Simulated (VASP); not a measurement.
LaAs (zincblende): a HSE06 single-point calculation in VASP

INCAR, step 1 (PBE orbitals to start from)

```
LASPH = .TRUE.
LWAVE = .TRUE.
SIGMA = 0.01
PREC = Accurate
GGA = PE
LREAL = .FALSE.
NBANDS = 15
EDIFF = 1E-5
LCHARG = .FALSE.
ENCUT = 520
NELM = 120
ISMEAR = 0
```

INCAR, step 2

```
ALGO = Normal
NELM = 120
AEXX = 0.25
ISIF = 2
LCHARG = .FALSE.
SIGMA = 0.01
NSW = 0
LHFCALC = .TRUE.
GGA = PE
IBRION = -1
ISMEAR = 0
NBANDS = 15
LREAL = .FALSE.
HFSCREEN = 0.2079
ISTART = 1
ENCUT = 520
EDIFF = 1E-7
PRECFOCK = Fast
LWAVE = .FALSE.
LASPH = .TRUE.
PREC = Accurate
```

KPOINTS

```
KPOINTS created by Atomic Simulation Environment
0
Gamma
4 4 4
0 0 0
```

KPOINTS_OPT

```
special points
6
Reciprocal
0.0000000000 0.0000000000 0.0000000000 1
0.5000000000 0.0000000000 0.5000000000 1
0.5000000000 0.2500000000 0.7500000000 1
0.3750000000 0.3750000000 0.7500000000 1
0.5000000000 0.5000000000 0.5000000000 1
0.6250000000 0.2500000000 0.6250000000 1
```

POSCAR

```
La As
 1.0000000000000000
    -0.0000000000000000    3.4001315533467720    3.4001315533467720
     3.4001315533467720    0.0000000000000000    3.4001315533467720
     3.4001315533467720    3.4001315533467720    0.0000000000000000
 La  As
   1   1
Cartesian
  0.0000000000000000  0.0000000000000000 -0.0000000000000000
  1.7000657766733860  1.7000657766733860  1.7000657766733860
```

VASP ran with the recommended PBE PAW datasets (16 valence electrons in the cell).

Command

```
mpirun -np 1 vasp_std
```

OSZICAR

```
N       E                     dE             d eps       ncg     rms          rms(c)
DAV:   1    -0.132222224805E+02   -0.13222E+02   -0.10484E+00   409   0.146E+01    0.228E+00
DAV:   2    -0.132214408533E+02    0.78163E-03   -0.46262E-02   416   0.184E+00    0.154E+00
DAV:   3    -0.132136714579E+02    0.77694E-02   -0.21054E-02   419   0.104E+00    0.953E-01
DAV:   4    -0.132133683094E+02    0.30315E-03   -0.70531E-03   449   0.565E-01    0.558E-01
DAV:   5    -0.132134362117E+02   -0.67902E-04   -0.74822E-04   440   0.183E-01    0.328E-01
DAV:   6    -0.132134040315E+02    0.32180E-04   -0.83040E-05   376   0.571E-02    0.184E-01
DAV:   7    -0.132133975576E+02    0.64739E-05   -0.38215E-05   401   0.457E-02    0.998E-02
DAV:   8    -0.132133990819E+02   -0.15243E-05   -0.69077E-06   385   0.201E-02    0.545E-02
DAV:   9    -0.132134007515E+02   -0.16696E-05   -0.17314E-06   440   0.121E-02    0.299E-02
DAV:  10    -0.132134020593E+02   -0.13078E-05   -0.50072E-07   402   0.608E-03    0.166E-02
DAV:  11    -0.132134030108E+02   -0.95149E-06   -0.21392E-07   322   0.394E-03    0.912E-03
DAV:  12    -0.132134036635E+02   -0.65269E-06   -0.70449E-08   267   0.373E-03    0.500E-03
DAV:  13    -0.132134040641E+02   -0.40062E-06   -0.53113E-08   267   0.440E-03    0.271E-03
DAV:  14    -0.132134043271E+02   -0.26307E-06   -0.48514E-08   246   0.443E-03    0.147E-03
DAV:  15    -0.132134044897E+02   -0.16256E-06   -0.39600E-08   246   0.430E-03    0.790E-04
DAV:  16    -0.132134045898E+02   -0.10011E-06   -0.31502E-08   246   0.393E-03    0.434E-04
DAV:  17    -0.132134046541E+02   -0.64325E-07   -0.24896E-08   246   0.354E-03
   1 F= -.13213405E+02 E0= -.13213405E+02  d E =-.432015E-75
       N       E                     dE             ncg
DAV:   1     0.263920314039E+03   -0.23688E+04      180
DAV:   2    -0.580754853167E+03   -0.84468E+03      219
DAV:   3    -0.752445835200E+03   -0.17169E+03      277
DAV:   4    -0.762832958353E+03   -0.10387E+02      336
DAV:   5    -0.763451348979E+03   -0.61839E+00      296
DAV:   6    -0.763494123503E+03   -0.42775E-01      328
DAV:   7    -0.763496287727E+03   -0.21642E-02      296
DAV:   8    -0.763496426866E+03   -0.13914E-03      336
DAV:   9    -0.763496433276E+03   -0.64101E-05      296
DAV:  10    -0.763496433647E+03   -0.37127E-06      304
DAV:  11    -0.763496433666E+03   -0.18702E-07      216
```

From OUTCAR

```
k-points           NKPTS =      8   k-points in BZ     NKDIM =     64   number of bands    NBANDS=     15

   NELECT =      16.0000    total number of electrons

   dimension x,y,z NGX =    36 NGY =   36 NGZ =   36
   dimension x,y,z NGXF=    72 NGYF=   72 NGZF=   72

  energy-cutoff  :      520.00
  volume of cell :       78.62
      direct lattice vectors                 reciprocal lattice vectors
     0.000000000  3.400131553  3.400131553    -0.147053134  0.147053134  0.147053134
     3.400131553  0.000000000  3.400131553     0.147053134 -0.147053134  0.147053134
     3.400131553  3.400131553  0.000000000     0.147053134  0.147053134 -0.147053134

 k-points in reciprocal lattice and weights: KPOINTS created by Atomic Simulation Env
   0.00000000  0.00000000  0.00000000       0.016
   0.25000000  0.00000000  0.00000000       0.125
   0.50000000  0.00000000  0.00000000       0.062
   0.25000000  0.25000000  0.00000000       0.094
   0.50000000  0.25000000  0.00000000       0.375
  -0.25000000  0.25000000  0.00000000       0.188
   0.50000000  0.50000000  0.00000000       0.047
  -0.25000000  0.50000000  0.25000000       0.094

 E-fermi :   2.9571

 k-point     1 :       0.0000    0.0000    0.0000
  band No.  band energies     occupation
      1     -31.7506      2.00000
      2     -14.2655      2.00000
      3     -14.2655      2.00000
      4     -14.2655      2.00000
      5      -7.0914      2.00000
      6       1.5570      2.00000
      7       1.5570      2.00000
      8       1.5570      2.00000
      9       5.2973      0.00000
     10       6.5461      0.00000
     11       6.5461      0.00000
     12       7.6782      0.00000
     13       7.6782      0.00000
     14       7.6782      0.00000
     15       8.0770      0.00000

 k-point     2 :       0.2500    0.0000    0.0000
  band No.  band energies     occupation
      1     -31.7439      2.00000
      2     -14.4256      2.00000
      3     -14.2844      2.00000
      4     -14.2844      2.00000
      5      -6.7973      2.00000
      6       1.3224      2.00000
      7       1.7900      2.00000
      8       1.7900      2.00000
      9       6.3106      0.00000
     10       6.3106      0.00000
     11       6.4369      0.00000
     12       7.6210      0.00000
     13       7.9413      0.00000
     14       7.9413      0.00000
     15       8.0815      0.00000

 k-point     3 :       0.5000    0.0000    0.0000
  band No.  band energies     occupation
      1     -31.7372      2.00000
      2     -14.5759      2.00000
      3     -14.3032      2.00000
      4     -14.3032      2.00000
      5      -6.5341      2.00000
      6       1.5264      2.00000
      7       1.9861      2.00000
      8       1.9861      2.00000
      9       6.4711      0.00000
     10       6.8799      0.00000
     11       6.8799      0.00000
     12       7.1457      0.00000
     13       7.5066      0.00000
     14       7.5066      0.00000
     15       8.0860      0.00000

 k-point     4 :       0.2500    0.2500    0.0000
  band No.  band energies     occupation
      1     -31.7417      2.00000
      2     -14.4354      2.00000
      3     -14.3117      2.00000
      4     -14.3117      2.00000
      5      -6.6978      2.00000
      6       0.9935      2.00000
      7       2.0720      2.00000
      8       2.0720      2.00000
      9       5.3157      0.00000
     10       6.9247      0.00000
     11       6.9560      0.00000
     12       7.8707      0.00000
     13       7.8707      0.00000
     14       7.9572      0.00000
     15       8.0158      0.00000

 k-point     5 :       0.5000    0.2500    0.0000
  band No.  band energies     occupation
      1     -31.7350      2.00000
      2     -14.5510      2.00000
      3     -14.3652      2.00000
      4     -14.3306      2.00000
      5      -6.4298      2.00000
      6       1.2485      2.00000
      7       2.2144      2.00000
      8       2.3654      2.00000
      9       5.3022      0.00000
     10       6.6114      0.00000
     11       7.0014      0.00000
     12       7.6252      0.00000
     13       7.7505      0.00000
     14       7.9615      0.00000
     15       8.0317      0.00000

 k-point     6 :      -0.2500    0.2500    0.0000
  band No.  band energies     occupation
      1     -31.7372      2.00000
      2     -14.5152      2.00000
      3     -14.3670      2.00000
      4     -14.3034      2.00000
      5      -6.5185      2.00000
      6       1.5472      2.00000
      7       1.8270      2.00000
      8       2.0861      2.00000
      9       6.0241      0.00000
     10       6.0785      0.00000
     11       6.8880      0.00000
     12       7.7088      0.00000
     13       7.8832      0.00000
     14       7.9676      0.00000
     15       8.0657      0.00000

 k-point     7 :       0.5000    0.5000    0.0000
  band No.  band energies     occupation
      1     -31.7328      2.00000
      2     -14.5895      2.00000
      3     -14.3578      2.00000
      4     -14.3578      2.00000
      5      -6.3429      2.00000
      6       0.8092      2.00000
      7       2.8027      2.00000
      8       2.8027      2.00000
      9       4.9394      0.00000
     10       6.7003      0.00000
     11       7.4209      0.00000
     12       7.4209      0.00000
     13       7.7158      0.00000
     14       8.0396      0.00000
     15       8.0709      0.00000

 k-point     8 :      -0.2500    0.5000    0.2500
  band No.  band energies     occupation
      1     -31.7328      2.00000
      2     -14.5551      2.00000
      3     -14.3948      2.00000
      4     -14.3597      2.00000
      5      -6.3380      2.00000
      6       1.5876      2.00000
      7       1.8078      2.00000
      8       2.8282      2.00000
      9       4.8386      0.00000
     10       6.2192      0.00000
     11       7.3755      0.00000
     12       7.4460      0.00000
     13       7.9082      0.00000
     14       8.0073      0.00000
     15       8.0352      0.00000

  Total       -0.1087527     -0.1087527     -0.1087527      0.0000000      0.0000000      0.0000000
  in kB       -2.2163260     -2.2163260     -2.2163260      0.0000000      0.0000000      0.0000000
  external PRESSURE =      -2.2163260 kB  Pullay stress =       0.0000000 kB

 POSITION                                       TOTAL-FORCE (eV/Angst)
 -----------------------------------------------------------------------------------
      0.00000      0.00000      0.00000         0.000000      0.000000      0.000000
      1.70007      1.70007      1.70007        -0.000000     -0.000000     -0.000000
 -----------------------------------------------------------------------------------
    total drift:                               -0.000000      0.000001      0.000000

  FREE ENERGIE OF THE ION-ELECTRON SYSTEM (eV)
  ---------------------------------------------------
  free  energy   TOTEN  =       -13.2134046541 eV

  energy  without entropy=      -13.2134046541  energy(sigma->0) =      -13.21340465
```

* gap between bands v and c: 2.01 eV
* least direct gap: 2.01 eV
* pressure: -0.2 GPa

Band v is the last that the valence electrons fill when counted band by band, and c is the next.

The run (its last step) took about 8.7 min on one core of a shared host (Intel Xeon Platinum 8488C) and held 0.33 GiB at most.
